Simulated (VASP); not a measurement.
A convergence study with VASP on ZnO (wurtzite): one setting is varied, all else stays as given below, so the limit is that of these other settings.

```
CELL_PARAMETERS angstrom
      1.62500    -2.81458     0.00000
      1.62500     2.81458     0.00000
      0.00000     0.00000     5.21000
ATOMIC_POSITIONS crystal
  Zn 0.66667 0.33333 0.50000
  Zn 0.33333 0.66667 0.00000
  O  0.66667 0.33333 0.88200
  O  0.33333 0.66667 0.38200
```

Level of theory: LDA (Ceperley-Alder, Perdew-Zunger), VASP's LDA PAW potentials (set 64) (plane waves; VASP). The tightest run used: 700 eV cut-off, 17×17×9 Γ-centred mesh, tetrahedra with Blöchl corrections, potentials Zn O.

```csv
setting,E (eV/atom),pressure (GPa),irreducible k-points
3×3×2 mesh,-5.2504,-6.21,6
4×4×2 mesh,-5.2751,-6.44,8
5×5×3 mesh,-5.2806,-6.41,10
```

### Question
These are the cheaper rows. Estimate the results at 17×17×9 mesh, and how far the last row shown lies from them.

### Answer

| quantity | tightest run | last row shown is off by |
|---|---|---|
| E (eV/atom) | -5.2827 | 0.0021 |
| pressure (GPa) | -6.43 | 0.02 |

The compound is ZnO in the wurtzite structure. The cell was not relaxed at this level.
